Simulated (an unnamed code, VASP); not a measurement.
# H2Se (H2Se molecule): VASP beside the unnamed code, part 2 of 2

One calculation is typed for both programs; each brings its own data sets. How far apart do they land? Of the first pair: The structure shown is the start of the unnamed-code relaxation below; VASP solves that cell, so the two are compared at the walk's first step.

VASP 6.6.1 and the unnamed code.

So far: Set-up; the unnamed code: relaxation, HSE06; VASP: single point, HSE06, start cell, pair 1.

### 3. VASP: single point, HSE06, start cell, pair 1 (continued)

Level of this step: HSE06; plane waves and PAW (Se, H_h) (VASP).

Numbers of over 12 decimals in the logs are rounded to 6 here.

From OUTCAR (step 3):

```text
ion  position               nearest neighbor table
   1  0.500  0.500  0.558-   2 1.48   3 1.48
   2  0.500  0.591  0.471-   1 1.48
   3  0.500  0.409  0.471-   1 1.48

  LATTYP: Found a simple orthorhombic cell.
 ALAT       =    11.0000000000
 B/A-ratio  =     1.0454545455
 C/A-ratio  =     1.0909090909

 Subroutine GETGRP returns: Found  4 space group operations
 (whereof  4 operations were pure point group operations)

The static configuration has the point symmetry C_2v.

 Found      1 irreducible k-points:

   k-points           NKPTS =      1   k-points in BZ     NKDIM =      1   number of bands    NBANDS=     10

   dimension x,y,z NGX =   108 NGY =  120 NGZ =  120
   dimension x,y,z NGXF=   216 NGYF=  240 NGZF=  240

   ENCUT  =  910.0 eV  66.88 Ry    8.18 a.u.  27.06 28.29 29.52*2*pi/ulx,y,z

   NELECT =       8.0000    total number of electrons

 k-points in reciprocal lattice and weights: Automatic mesh
   0.00000000  0.00000000  0.00000000       1.000

  exchange ACFDT corr.  =         0.00000000  see jH, gK, PRB 81, 115126

 average (electrostatic) potential at core
       1 -59.1210       2 -41.4807       3 -41.4807

 E-fermi :  -6.4687

 k-point     1 :       0.0000    0.0000    0.0000
  band No.  band energies     occupation
      1     -19.8030      2.00000
      2     -11.0714      2.00000
      3      -9.5831      2.00000
      4      -6.5643      2.00000
      5      -0.7355      0.00000
      6      -0.3233      0.00000
      7       0.4353      0.00000
      8       0.7742      0.00000
      9       0.8094      0.00000
    ...

  Total       -0.0200576     -0.4428648     -0.4873495      0.0000000      0.0000000      0.0000000
  in kB       -0.0211698     -0.4674229     -0.5143744      0.0000000      0.0000000      0.0000000
  external PRESSURE =      -0.3343224 kB  Pullay stress =       0.0000000 kB

  energy-cutoff  :      910.00
  volume of cell :     1518.00
      direct lattice vectors                 reciprocal lattice vectors
    11.000000000  0.000000000  0.000000000     0.090909091  0.000000000  0.000000000
     0.000000000 11.500000000  0.000000000     0.000000000  0.086956522  0.000000000
     0.000000000  0.000000000 12.000000000     0.000000000  0.000000000  0.083333333

 POSITION                                       TOTAL-FORCE (eV/Angst)
 -----------------------------------------------------------------------------------
      5.50000      5.75000      6.69467         0.000000      0.000000     -0.445321
      5.50000      6.79857      5.65267         0.000000     -0.200428      0.222660
      5.50000      4.70143      5.65267         0.000000      0.200428      0.222660
 -----------------------------------------------------------------------------------
    total drift:                               -0.000000     -0.000000     -0.000272

  FREE ENERGIE OF THE ION-ELECTRON SYSTEM (eV)
  ---------------------------------------------------
  free  energy   TOTEN  =       -12.1118140733 eV

  energy  without entropy=      -12.1118140733  energy(sigma->0) =      -12.11181407

 total charge
# of ion       s       p       d       tot
------------------------------------------
    1        1.469   2.447   0.063   3.979
    2        0.296   0.007   0.000   0.303
    3        0.296   0.007   0.000   0.303
--------------------------------------------------
tot          2.061   2.460   0.063   4.585
```

The run ends at a pressure of -0.03 GPa, with forces up to 0.45 eV/Å.

### 4. Side by side

Known differences besides the potentials themselves: exact exchange at q = 0 is treated differently, which shows on coarse meshes; VASP keeps PBE cores, the unnamed code makes them for the functional; fixed occupations in the unnamed code, narrow Gaussian smearing in VASP; the data sets hold 18 valence electrons in the unnamed code (on its default PAW (the set named soft_2) files) and 8 in VASP; the cutoff is 420 eV in the unnamed code and 910 eV in VASP; VASP takes a coarser grid for exact exchange (PRECFOCK = Fast). Total energies have different zeros and are not compared.

Forces (eV/Å; atoms numbered as in POSCAR):

```
atom       unnamed x, y, z          VASP x, y, z
 Se1  0.000, 0.000, -0.437  0.000, 0.000, -0.445
  H2  0.000, -0.191, 0.218  0.000, -0.200, 0.223
  H3   0.000, 0.191, 0.218   0.000, 0.200, 0.223
```

The forces differ by 5.6 meV/Å r.m.s., which is 2.7 % of the r.m.s. force of 0.205 eV/Å (both taken over all components).

### 5. The unnamed code: relaxation, HSE06

This run makes the geometry at which the two programs are then compared.

The structure compared here is the end of the unnamed-code relaxation.

This is the run of step 2 again, met here at its other cell.

### 6. VASP: single point, HSE06, relaxed atoms in a fixed cell, pair 2

The same cell, functional and mesh now go to VASP, with its own data sets.

The run reads the wave functions of an earlier VASP run, which isn't shown here.

Input file INCAR:

```
SYSTEM = H2Se
PREC = Accurate
ENCUT = 910
EDIFF = 1E-06
NELM = 100
ISMEAR = 0
SIGMA = 0.01
LREAL = .FALSE.
ALGO = Normal
LHFCALC = .TRUE.
AEXX = 0.25
GGA = PE
HFSCREEN = 0.208
LASPH = .TRUE.
NBANDS = 10
PRECFOCK = Fast
LORBIT = 11
LWAVE = .FALSE.
LCHARG = .FALSE.
ISIF = 2
```

Input file POSCAR:

```
H2Se
1.0
   11.0000000000      0.0000000000      0.0000000000
    0.0000000000     11.5000000000      0.0000000000
    0.0000000000      0.0000000000     12.0000000000
Se H
1 2
Direct
    0.5000000000      0.5000000000      0.5571393803
    0.5000000000      0.5906087915      0.4714303098
    0.5000000000      0.4093912085      0.4714303098
```

Input file KPOINTS:

```
Automatic mesh
0
Gamma
1 1 1
0 0 0
```

Potentials, in the order of the species: Se and H_h (PBE family, release 64).

The run is started by

```
> export OMP_NUM_THREADS=3
> mpirun -np 1 vasp_gam
```

What it wrote:

```text
[... set-up lines as in an earlier step ...]
 entering main loop
       N       E                     dE             d eps       ncg     rms          rms(c)
DAV:   1    -0.121158095105E+02   -0.12116E+02   -0.27174E-01    30   0.386E+00    0.185E+00
DAV:   2    -0.121170406817E+02   -0.12312E-02   -0.25622E-03    40   0.265E-01    0.119E+00
DAV:   3    -0.121164541060E+02    0.58658E-03   -0.15412E-04    40   0.757E-02    0.691E-01
DAV:   4    -0.121162100524E+02    0.24405E-03   -0.10049E-04    38   0.562E-02    0.396E-01
[...]
DAV:  34    -0.121162296811E+02   -0.11631E-05   -0.35490E-09    20   0.278E-04    0.129E-04
DAV:  35    -0.121162307128E+02   -0.10316E-05   -0.31204E-09    28   0.246E-04    0.117E-04
DAV:  36    -0.121162316200E+02   -0.90725E-06   -0.25334E-09    24   0.226E-04
   1 F= -.12116232E+02 E0= -.12116232E+02  d E =-.261841E-28
```

OUTCAR, selected parts (step 6):

```text
  Total       -0.0203427     -0.0193938     -0.0310828      0.0000000      0.0000000      0.0000000
  in kB       -0.0214708     -0.0204693     -0.0328065      0.0000000      0.0000000      0.0000000
  external PRESSURE =      -0.0249155 kB  Pullay stress =       0.0000000 kB

 POSITION                                       TOTAL-FORCE (eV/Angst)
 -----------------------------------------------------------------------------------
      5.50000      5.75000      6.68567         0.000000      0.000000     -0.007433
      5.50000      6.79200      5.65716         0.000000      0.001463      0.003717
      5.50000      4.70800      5.65716         0.000000     -0.001463      0.003717
 -----------------------------------------------------------------------------------
    total drift:                                0.000000      0.000000     -0.000296

  FREE ENERGIE OF THE ION-ELECTRON SYSTEM (eV)
  ---------------------------------------------------
  free  energy   TOTEN  =       -12.1162316200 eV

  energy  without entropy=      -12.1162316200  energy(sigma->0) =      -12.11623162

[... 2 parts as in an earlier step ...]

[... 1 further part left out ...]
[key lines of the parts left out:]
E-fermi :  -6.4901
```

The run ends at a pressure of 0.00 GPa, with forces up to 0.0074 eV/Å.

### 7. Comparison

What differs besides the data sets and the points named for the pairs above, as far as they apply: the data sets hold 18 valence electrons in the unnamed code (on its default PAW (the set named soft_2) files) and 8 in VASP. Total energies have different zeros and are not compared.

Compared:

| quantity | unnamed code | VASP | difference |
| --- | --- | --- | --- |
| gap on the k mesh (eV) | 5.847 | 5.859 | -0.012 |

The largest component of a force difference here is 8 meV/Å.

### 8. What came out

| Quantity | Value |
| --- | --- |
| r.m.s. force difference (single point, HSE06, start cell, pair 1) | 2.7 % of the r.m.s. force |
| difference in gap on the k mesh (single point, HSE06, relaxed atoms in a fixed cell, pair 2) | -0.012 eV |

The r.m.s. force difference is 2.7 % of the r.m.s. force (single point, HSE06, start cell, pair 1), within the 3 % picked in this series as the mark of a large difference. The data sets hold unlike numbers of valence electrons (18 in the unnamed code and 8 in VASP), so part of the differences may come from the potentials. Such differences can come from data sets, numerical settings and the points named under the comparisons, not from the functional's error against experiment.

[Lines on the potential files, build, host, timing and source positions are cut from VASP's logs without a mark.]

[Logs are printed without paths, hosts, clocks, repeated set-up lines and the standing remarks that a program may print on its own settings, such as how far it seeks lower states.]

[Hosts, paths, dates, database ids (printed as entryN), source tags and the programs' standing remarks are cut or masked in the printed files.]

[VASP runs that did not converge can be left out without a line of their own.]
